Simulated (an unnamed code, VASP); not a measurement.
**ZrS2 in two plane-wave programs**

Wanted: the spread between two codes on one cell, functional and k mesh. The structure shown is the start of the unnamed-code relaxation below; VASP solves that cell, so the two are compared at the walk's first step.

Main program and level: unnamed code; plane waves, with VASP 6.6.1 beside it; r2SCAN with D3(BJ).

### 1. Starting point

It takes space group P-3m1 (No. 164, trigonal). Conventional cell: a = 3.750 Å, b = 3.750 Å, c = 5.830 Å, α = 90.00°, β = 90.00°, γ = 120.00°. S has 3 Zr at 2.61 Å nearest. Nearest to Zr lie 6 S at 2.61 Å. Farther neighbours and most contacts between anions are not listed.

Coordinates:

```cif
data_structure
_symmetry_space_group_name_H-M 'P-3m1'
_symmetry_Int_Tables_number 164
_cell_length_a 3.7500
_cell_length_b 3.7500
_cell_length_c 5.8300
_cell_angle_alpha 90.000
_cell_angle_beta 90.000
_cell_angle_gamma 120.000
_cell_volume 71.00
loop_
_atom_site_label
_atom_site_type_symbol
_atom_site_symmetry_multiplicity
_atom_site_Wyckoff_symbol
_atom_site_fract_x
_atom_site_fract_y
_atom_site_fract_z
_atom_site_occupancy
S1 S 2 d 0.33333 0.66667 0.75129 1
Zr1 Zr 1 a 0.00000 0.00000 0.00000 1
```

### 2. The unnamed code: relaxation, r2SCAN with D3(BJ)

The unnamed code runs on its default PAW (the set named soft_2) files.

The two programs are compared at the cell with which this relaxation starts, whose forces are those of its first step.

Contents of input.yaml:

```yaml
crystal:
  lattice:
    - [3.75, 0.0, 0.0]
    - [-1.875, 3.2475952642, 0.0]
    - [0.0, 0.0, 5.83]
  atoms:
    - { symbol: S, position: [0.3333333333, 0.6666666667, 0.0] }
    - { symbol: Zr, position: [0.0, 0.0, 0.2487135506] }
    - { symbol: S, position: [0.6666666667, 0.3333333333, 0.4974271012] }
kpoints:
  mp_grid: { grid: [8, 8, 4] }
scf:
  occupations: { method: fixed }
  max_iter: 120
hamiltonian:
  xc: r2scan
  dispersion: d3bj
output: {}
relax:
  f_tol: 0.01
  max_steps: 40
  cell: { fix: [a, b, angles] }
```

On the command line:

```bash
$ dft run input.yaml --threads 4 --pin off --max-ram 10240MiB --backend cpu --events-out ev --progress --plain --runs-dir out
```

Numbers of over 12 decimals in the logs are rounded to 6 here.

Output:

```text
Warning: the engine holds no damping parameters fitted to this dispersion correction and functional, so the run takes those fitted to r2scan beside the three-body term, which d3bj leaves out (hamiltonian.dispersion, under Limitations)
Engine: dft, x86_64-unknown-linux-gnu
Pseudopotentials: kind: paw
Pseudopotential: S, paw, valence charge 6, recommended cutoff 500 eV (meta_gga), S.paw
Pseudopotential: Zr, paw, valence charge 12, recommended cutoff 500 eV (meta_gga), Zr.paw
Functional definition: r2SCAN
  parameter k0 = 0.174
  parameter k1 = 0.065
  parameter a1 = 4.9479
  exchange = r2scan_x(k0 = k0, k1 = k1, a1 = a1)
  correlation = r2scan_c
Crystal: 3 atoms, lattice volume = 71.001 Å³
Basis set: ecut = 500 eV, 1797 PW (Γ), exchange–correlation on 120×120×180 points (64 copies of the dense FFT grid, shifted against one another)
Bands: 16, of which v1, the nominal top of the filled ones, is band 12 counted from 1 (11 counted from 0)
Symmetry: 12 space group operations
Space group: P-3m1 (ITA 164), of the structure as read, at distance tolerance 4.1e-5 Å
k-points: 35 of 256
Non-local potential: S, projectors of the file, l = 0: 2, l = 1: 2, l = 2: 2
Non-local potential: Zr, projectors of the file, l = 0: 3, l = 1: 2, l = 2: 2, l = 3: 2
PAW form: soft (Blöchl's): semilocal exchange-correlation on the pseudo side does not see the compensation charge
PAW frozen core: S, regenerated for the run's functional (the file was generated under x = pbe(κ = 0.804, μ = 0.219515), c = pbe(β = 0.066725))
PAW frozen core: Zr, regenerated for the run's functional (the file was generated under x = pbe(κ = 0.804, μ = 0.219515), c = pbe(β = 0.066725))
PAW one-centre angular grid: S, 302 points (default); XC on 160 Gauss nodes
PAW one-centre angular grid: Zr, 590 points (default); XC on 160 Gauss nodes
Initial density: superposition of atomic densities (neutral atoms: chi_scale 0, normalization atom), corrected by the library's trained network
Initial wavefunctions: pseudopotential atomic-orbital guess
Functional: x = r2scan, c = r2scan; τ floored in thin density (d = 2e-4 eV/Å³)
SCF iter   1: F=—  HF=-6012.461184 eV  |F-HF|=—  |Δ(HF+E_count)|=         —  Δρ=7.57e-3  dr2=8.24e-2  dr2_τ=3.19e-2  ethr=1.77e-3  ⟨swp⟩=5.0  Hψ=2769  notcnv=0  defer=64
preconditioner: auto → Resta (q_TF=auto, 2.277 Å⁻¹)  ε∞=5.6  [insulator: Δε(μ)=1.283 eV  Ē_g=8.217 eV  n_scr=22 (ndim 8)  ℏωp=17.6 eV  f_vac=0.016  ε∞_Penn≈5.6]
SCF iter   2: F=—  HF=-6012.475035 eV  |F-HF|=—  |Δ(HF+E_count)|=   1.39e-2  Δρ=3.51e-3  dr2=8.47e-3  dr2_τ=1.51e-3  ethr=3.44e-4  ⟨swp⟩=3.0  Hψ=1306  notcnv=0  defer=69
SCF iter   3: F=—  HF=-6012.474881 eV  |F-HF|=—  |Δ(HF+E_count)|=   1.54e-4  Δρ=1.26e-3  dr2=8.69e-4  dr2_τ=4.58e-5  ethr=3.53e-5  ⟨swp⟩=2.3  Hψ=862  notcnv=0  defer=69
SCF iter   4: F=—  HF=-6012.474988 eV  |F-HF|=—  |Δ(HF+E_count)|=   1.07e-4  Δρ=1.61e-4  dr2=2.42e-5  dr2_τ=2.15e-6  ethr=3.62e-6  ⟨swp⟩=2.6  Hψ=925  notcnv=0  defer=70
SCF iter   5: F=—  HF=-6012.475002 eV  |F-HF|=—  |Δ(HF+E_count)|=   1.38e-5  Δρ=3.85e-5  dr2=1.25e-6  dr2_τ=6.15e-8  ethr=1.01e-7  ⟨swp⟩=2.5  Hψ=909  notcnv=0
SCF iter   6: F=-6012.475002 eV  HF=-6012.475002 eV  |F-HF|=2.59e-8  |Δ(HF+E_count)|=   6.47e-7  Δρ=7.57e-6  dr2=7.18e-8  dr2_τ=5.20e-9  ethr=4.17e-10  ⟨swp⟩=5.0  Hψ=2167  notcnv=0
SCF 1 converged in 6 iterations: F = -6012.475002 eV  dr2 = 7.18e-8
  greatest PAW one-centre occupation: 0.988 electrons in one spin orbital (limit 2), on the Zr atom at site 1 (counted from 0), in its partial waves of l = 0
relax step   1: F+E_penalty+E_count = -6012.47500244 eV  Δ(F+E_penalty+E_count) = +0.000e0 eV  max|allowed force component| = 5.099e-1 eV/Å  Δτ_max = 0.0000 Å  P = -4.532 GPa  Ω = 71.001 Å³  fix = [a, b, alpha, beta, gamma]  reactions: a -5.222, b -5.222 GPa  (6 SCF iters, dr2 threshold 1.00e-7 eV, accepted)
[...]
relax step   2: F+E_penalty+E_count = -6012.42479267 eV  Δ(F+E_penalty+E_count) = +5.021e-2 eV  max|allowed force component| = 9.270e-1 eV/Å  Δτ_max = 0.1274 Å  P = +1.902 GPa  Ω = 71.185 Å³  energy of the carried Pulay correction = -4.122e-5 eV  fix = [a, b, alpha, beta, gamma]  (6 SCF iters, dr2 threshold 3.00e-7 eV, rejected (line search))
[...]
relax step   3: F+E_penalty+E_count = -6012.49866385 eV  Δ(F+E_penalty+E_count) = -2.366e-2 eV  max|allowed force component| = 1.138e-2 eV/Å  Δτ_max = 0.0346 Å  P = -2.267 GPa  Ω = 70.453 Å³  energy of the carried Pulay correction = +1.233e-4 eV  fix = [a, b, alpha, beta, gamma]  reactions: a -3.370, b -3.370 GPa  (9 SCF iters, accepted)
[...]
relax step   4: F+E_penalty+E_count = -6012.49867391 eV  Δ(F+E_penalty+E_count) = -1.006e-5 eV  max|allowed force component| = 3.576e-5 eV/Å  Δτ_max = 0.0011 Å  P = -2.217 GPa  Ω = 70.459 Å³  energy of the carried Pulay correction = +1.220e-4 eV  fix = [a, b, alpha, beta, gamma]  reactions: a -3.327, b -3.327 GPa  (4 SCF iters, dr2 threshold 8.82e-9 eV, accepted)
[...]
relax step   5: F+E_penalty+E_count = -6012.49855213 eV  Δ(F+E_penalty+E_count) = +1.218e-4 eV  max|allowed force component| = 4.073e-5 eV/Å  Δτ_max = 0.0000 Å  P = -2.218 GPa  Ω = 70.459 Å³  fix = [a, b, alpha, beta, gamma]  reactions: a -3.327, b -3.327 GPa  stress off target by 4.77e-4 GPa on what of the cell is left free  SCF on the basis re-selected at this cell (its energy is not comparable with the rows above)  (5 SCF iters)
basis re-selected at this cell: Δ(F+E_penalty+E_count) = +1.218e-4 eV, ΔP = -0.001 GPa vs the last step (what re-selecting the basis moved, of the pressure what is left beyond the Pulay correction that the steps carried, after the strain that the cell walked since its last selection, with what the two solves' SCF thresholds leave and, on support functions, any second-order correction that the steps lacked; it is no m [...]
SCF converged after 5 iterations
Free energy (F): -6012.498552 eV
Harris-Foulkes:  -6012.498552 eV  (|F-HF|=3.64e-12)
Internal energy: -6012.498552 eV  (E = F + TS)
E sigma→0 (E₀):  -6012.498552 eV
Fermi energy:    6.611313 eV
--- Per-component energies (eV) ---
  E_band       = -191.732633
  E_kinetic    = 544.084445
  E_local      = -1304.616258  (includes V_loc(G=0)·N_el)
  E_nonlocal   = 133.417476
  E_hartree    = 452.195202
  E_xc         = -339.845093
  E_vxc        = -400.539797  (∫ρ·V_xc dr)
  E_paw        = -4188.907692  (= ΣΔE_a)
  E_vpaw       = -89.633667  (= ΣTr[D̂ρ^β])
  E_aug_tail   = 0.000011  (compensation charges beyond the density's cutoff)
  E_vtau       = 21.164774  (kinetic-family band-sum trace: ∫τ·v_τ [+ j·A + Jᵃ·Aᵃ] dr)
  E_ewald      = -1307.961798
  E_disp       = -0.480569  (pairwise vdW)
  E_core_change = -0.384275  (= ΣΔE_core)
  E_smearing   = -0.000000  (= −TS)
  E_closure    = -0.000000  (closes the sum)
  Σ components = -6012.498552   (vs F -6012.498552, Δ=0.00e0)
--- Forces (eV/Å), atoms counted from 1 ---
  atom   1  S     -0.00000000     0.00000000    -0.00004073
  atom   2  Zr     0.00000000    -0.00000000     0.00000000
  atom   3  S      0.00000000    -0.00000000     0.00004073
  max |Σ_I F_I| component: 2.78e-17 eV/Å
--- Stress (GPa, compression-positive) ---
       -3.327184       0.000000       0.000000
        0.000000      -3.327184       0.000000
        0.000000       0.000000      -0.000477
  P = ⅓ Tr σ = -2.2183 GPa (-22.183 kbar)
--- Relaxed structure (4 steps of the walk, 3 accepted, 1 SCFs on fresh bases) ---
  F+E_penalty+E_count = -6012.49855213 eV   max|allowed force component| = 4.073e-5 eV/Å   (the final SCF, on the basis selected at the relaxed cell)
  cell:  # Å, volume = 70.4586 Å³
    - [3.750000, 0, 0]
    - [-1.875000, 3.247595, 0]
    - [0, 0, 5.785498]
  atoms:
    - { symbol: S, position: [0.333333, 0.666667, 0.00612367] }
    - { symbol: Zr, position: [0, 0, 0.2487135506] }
    - { symbol: S, position: [0.666667, 0.333333, 0.491303] }
```

The job ended after 6 s (4 threads of Intel Xeon Platinum 8488C (Sapphire Rapids), shared host; peak memory 0.65 GiB).

### 3. VASP: single point, r2SCAN with D3(BJ), start cell

The same cell, functional and mesh now go to VASP, with its own data sets.

Lines of VASP's logs that name or quote its potential files are left out.

Contents of INCAR:

```
SYSTEM = ZrS2
PREC = Accurate
ENCUT = 440
EDIFF = 1E-06
NELM = 120
ISMEAR = 0
SIGMA = 0.01
LREAL = .FALSE.
ALGO = Normal
METAGGA = R2SCAN
IVDW = 12
VDW_S6 = 1
VDW_S8 = 0.78981345
VDW_A1 = 0.49484001
VDW_A2 = 5.73083694
LASPH = .TRUE.
NBANDS = 18
LORBIT = 11
LWAVE = .FALSE.
LCHARG = .FALSE.
ISIF = 2
GGA_COMPAT = .FALSE.
EFERMI = MIDGAP
LMIXTAU = .TRUE.
```

Contents of POSCAR:

```
ZrS2
1.0
    3.7500000000      0.0000000000      0.0000000000
   -1.8750000000      3.2475950000      0.0000000000
    0.0000000000      0.0000000000      5.8300000000
S Zr
2 1
Direct
    0.3333334360      0.6666668719      0.0000000000
    0.6666667180      0.3333334360      0.4974271012
    0.0000000000      0.0000000000      0.2487135506
```

Contents of KPOINTS:

```
Automatic mesh
0
Gamma
8 8 4
0 0 0
```

Potentials, in the order of the species: S and Zr_sv (PBE family, release 64).

On the command line:

```bash
$ mpirun -np 1 vasp_std
```

Output:

```text
[banner, memory and clock lines left out]
running    1 mpi-ranks, on    1 nodes
 distrk:  each k-point on    1 cores,    1 groups
 distr:  one band on    1 cores,    1 groups

 POSCAR found type information on POSCAR S Zr
 POSCAR found :  2 types and       3 ions
|                                                                             |
|               ----> ADVICE to this user running VASP <----                  |
|                                                                             |
|     You enforced a specific xc type in the INCAR file but a different       |
|     [... a line on the potential file left out ...]
|     I HOPE YOU KNOW WHAT YOU ARE DOING!                                     |
|                                                                             |

 LDA part: xc-table for (None), standard interpolation
 POSCAR, INCAR and KPOINTS ok, starting setup
 FFT: planning ... GRIDC
 FFT: planning ... GRID_SOFT
 FFT: planning ... GRID
 WAVECAR not read
 entering main loop
       N       E                     dE             d eps       ncg     rms          rms(c)
DAV:   1     0.125870430629E+03    0.12587E+03   -0.11149E+04  1260   0.109E+03
DAV:   2    -0.418330935990E+02   -0.16770E+03   -0.16445E+03  1596   0.285E+02
DAV:   3    -0.539989552673E+02   -0.12166E+02   -0.12112E+02  2206   0.627E+01
DAV:   4    -0.544200170235E+02   -0.42106E+00   -0.42011E+00  1834   0.110E+01
DAV:   5    -0.544392721679E+02   -0.19255E-01   -0.19247E-01  1986   0.176E+00    0.159E+01
DAV:   6    -0.464121381013E+02    0.80271E+01   -0.85437E+00  1702   0.204E+01    0.793E+00
DAV:   7    -0.432687994957E+02    0.31433E+01   -0.17558E+00  1520   0.915E+00    0.314E+00
DAV:   8    -0.435825047024E+02   -0.31371E+00   -0.18772E+00  1464   0.890E+00    0.280E+00
DAV:   9    -0.443946139391E+02   -0.81211E+00   -0.21094E-01  1346   0.384E+00    0.149E+00
DAV:  10    -0.441001628052E+02    0.29445E+00   -0.48611E-01  1310   0.546E+00    0.444E-01
DAV:  11    -0.441089560161E+02   -0.87932E-02   -0.15553E-02  1602   0.104E+00    0.326E-01
DAV:  12    -0.441006644086E+02    0.82916E-02   -0.54784E-03  1590   0.559E-01    0.267E-01
DAV:  13    -0.441128961352E+02   -0.12232E-01   -0.93481E-03  1320   0.831E-01    0.958E-02
DAV:  14    -0.441137400642E+02   -0.84393E-03   -0.14664E-03  1324   0.373E-01    0.748E-02
DAV:  15    -0.441138293044E+02   -0.89240E-04   -0.38185E-04  1364   0.193E-01    0.352E-02
DAV:  16    -0.441140816046E+02   -0.25230E-03   -0.49228E-04  1354   0.172E-01    0.474E-02
DAV:  17    -0.441141909833E+02   -0.10938E-03   -0.50608E-05  1404   0.596E-02    0.171E-02
DAV:  18    -0.441141432879E+02    0.47695E-04   -0.11685E-05  1486   0.235E-02    0.642E-03
DAV:  19    -0.441141382007E+02    0.50872E-05   -0.13355E-06  1028   0.123E-02    0.313E-03
DAV:  20    -0.441141137092E+02    0.24492E-04   -0.91671E-07   752   0.101E-02    0.175E-03
DAV:  21    -0.441141109822E+02    0.27270E-05   -0.19538E-07   708   0.435E-03    0.116E-03
DAV:  22    -0.441141113912E+02   -0.40895E-06   -0.39944E-08   688   0.144E-03
   1 F= -.44590977E+02 E0= -.44590977E+02  d E =0.000000E+00
```

Hardware: 1 MPI rank of Intel Xeon Platinum 8559C (Emerald Rapids), shared host.

From OUTCAR (step 3):

```text
ion  position               nearest neighbor table
   1  0.333  0.667  0.000-   3 2.61   3 2.61   3 2.61
   2  0.667  0.333  0.497-   3 2.61   3 2.61   3 2.61
   3  0.000  0.000  0.249-   2 2.61   1 2.61   1 2.61   2 2.61   2 2.61   1 2.61

  LATTYP: Found a hexagonal cell.
 ALAT       =     3.7500000000
 C/A-ratio  =     1.5546666667

 Subroutine GETGRP returns: Found 12 space group operations
 (whereof  6 operations were pure point group operations)

The static configuration has the point symmetry C_3v.
 The point group associated with its full space group is D_3d.

 Found     35 irreducible k-points:

   k-points           NKPTS =     35   k-points in BZ     NKDIM =     35   number of bands    NBANDS=     18

   dimension x,y,z NGX =    28 NGY =   28 NGZ =   40
   dimension x,y,z NGXF=    56 NGYF=   56 NGZF=   80

   ENCUT  =  440.0 eV  32.34 Ry    5.69 a.u.   6.41  6.41  9.97*2*pi/ulx,y,z

   NELECT =      24.0000    total number of electrons

 k-points in reciprocal lattice and weights: Automatic mesh
   0.00000000  0.00000000  0.00000000       0.004
   0.12500000  0.00000000  0.00000000       0.023
   0.25000000  0.00000000  0.00000000       0.023
   0.37500000  0.00000000  0.00000000       0.023
   0.50000000  0.00000000  0.00000000       0.012
   0.12500000  0.12500000  0.00000000       0.023
   0.25000000  0.12500000  0.00000000       0.047
   0.37500000  0.12500000  0.00000000       0.047
   0.25000000  0.25000000  0.00000000       0.023
[...]
0.25000000  0.25000000  0.50000000       0.023
   0.37500000  0.25000000  0.50000000       0.023

 average (electrostatic) potential at core
       1 -89.1217       2 -89.1216       3 -85.4090

 E-fermi :   4.7946

 k-point     1 :       0.0000    0.0000    0.0000
  band No.  band energies     occupation
    ...
      8       1.1965      2.00000
      9       1.1965      2.00000
     10       3.8748      2.00000
     11       3.8748      2.00000
     12       4.2155      2.00000
     13       5.8817      0.00000
     14       5.8817      0.00000
     15       6.7544      0.00000
     16       9.0692      0.00000
     17       9.0692      0.00000
    ...

 k-point     2 :       0.1250    0.0000    0.0000
  band No.  band energies     occupation
    ...
      8       1.1032      2.00000
      9       1.2854      2.00000
     10       3.0115      2.00000
     11       3.5165      2.00000
     12       4.1552      2.00000
     13       5.9687      0.00000
     14       6.3056      0.00000
     15       6.8922      0.00000
     16       8.8118      0.00000
     17       9.0363      0.00000
    ...

 k-point     3 :       0.2500    0.0000    0.0000
  band No.  band energies     occupation
    ...
      8       1.0335      2.00000
      9       1.4709      2.00000
     10       1.6056      2.00000
     11       2.9979      2.00000
     12       3.6560      2.00000
     13       5.8025      0.00000
     14       6.9262      0.00000
     15       7.2818      0.00000
     16       9.1061      0.00000
     17       9.1964      0.00000
    ...

 Edisp (eV)   -0.47687

  Total      -2.34334    -2.34334    -1.40944    -0.00000     0.00000     0.00000
  in kB     -52.87902   -52.87901   -31.80491    -0.00000     0.00000     0.00000
  external pressure =      -45.85 kB  Pullay stress =        0.00 kB

  energy-cutoff  :      440.00
  volume of cell :       71.00
      direct lattice vectors                 reciprocal lattice vectors
     3.750000000  0.000000000  0.000000000     0.266666667  0.153960084  0.000000000
    -1.875000000  3.247595000  0.000000000     0.000000000  0.307920169  0.000000000
     0.000000000  0.000000000  5.830000000     0.000000000  0.000000000  0.171526587

 POSITION                                       TOTAL-FORCE (eV/Angst)
 -----------------------------------------------------------------------------------
      0.00000      2.16506      0.00000        -0.000000     -0.000000      0.507721
      1.87500      1.08253      2.90000         0.000000      0.000000     -0.507721
      0.00000      0.00000      1.45000         0.000000      0.000000      0.000000
 -----------------------------------------------------------------------------------
    total drift:                               -0.000000     -0.000509      0.000020

  FREE ENERGIE OF THE ION-ELECTRON SYSTEM (eV)
  ---------------------------------------------------
  free  energy   TOTEN  =       -44.5909772955 eV

  energy  without entropy=      -44.5909772955  energy(sigma->0) =      -44.59097730

 total charge
# of ion       s       p       d       tot
------------------------------------------
    1        1.333   2.426   0.000   3.759
    2        1.333   2.426   0.000   3.759
    3        2.159   6.014   1.325   9.498
--------------------------------------------------
tot          4.824  10.867   1.325  17.016

[... 3 further parts left out ...]
```

The run ends at a pressure of -4.59 GPa, with forces up to 0.51 eV/Å.

### 4. Comparison

Known differences besides the potentials themselves: VASP keeps PBE cores, the unnamed code makes them for the functional; fixed occupations in the unnamed code, narrow Gaussian smearing in VASP; the cutoff is 500 eV in the unnamed code and 440 eV in VASP. Total energies have different zeros and are not compared.

Forces (eV/Å; atoms numbered as in POSCAR):

```tsv
atom	unnamed code x, y, z	VASP x, y, z
S1	0.000, 0.000, 0.510	0.000, 0.000, 0.508
S2	0.000, 0.000, -0.510	0.000, 0.000, -0.508
Zr3	0.000, 0.000, 0.000	0.000, 0.000, 0.000
```

The forces differ by 1.0 meV/Å r.m.s., which is 0.4 % of the r.m.s. force of 0.239 eV/Å (both taken over all components).

### 5. Results

| Quantity | Value |
| --- | --- |
| r.m.s. force difference (single point, r2SCAN with D3(BJ), start cell) | 0.43 % of the r.m.s. force |

What this shows: The r.m.s. force difference is 0.43 % of the r.m.s. force (single point, r2SCAN with D3(BJ), start cell), within the 3 % picked in this series as the mark of a large difference. Such differences can come from data sets, numerical settings and the points named under the comparisons, not from the functional's error against experiment.

[Lines on the potential files, build, host, timing and source positions are cut from VASP's logs without a mark.]

[Logs are printed without paths, hosts, clocks, repeated set-up lines and the standing remarks that a program may print on its own settings, such as how far it seeks lower states.]

[Hosts, paths, dates, database ids (printed as entryN), source tags and the programs' standing remarks are cut or masked in the printed files.]

[VASP runs that did not converge can be left out without a line of their own.]
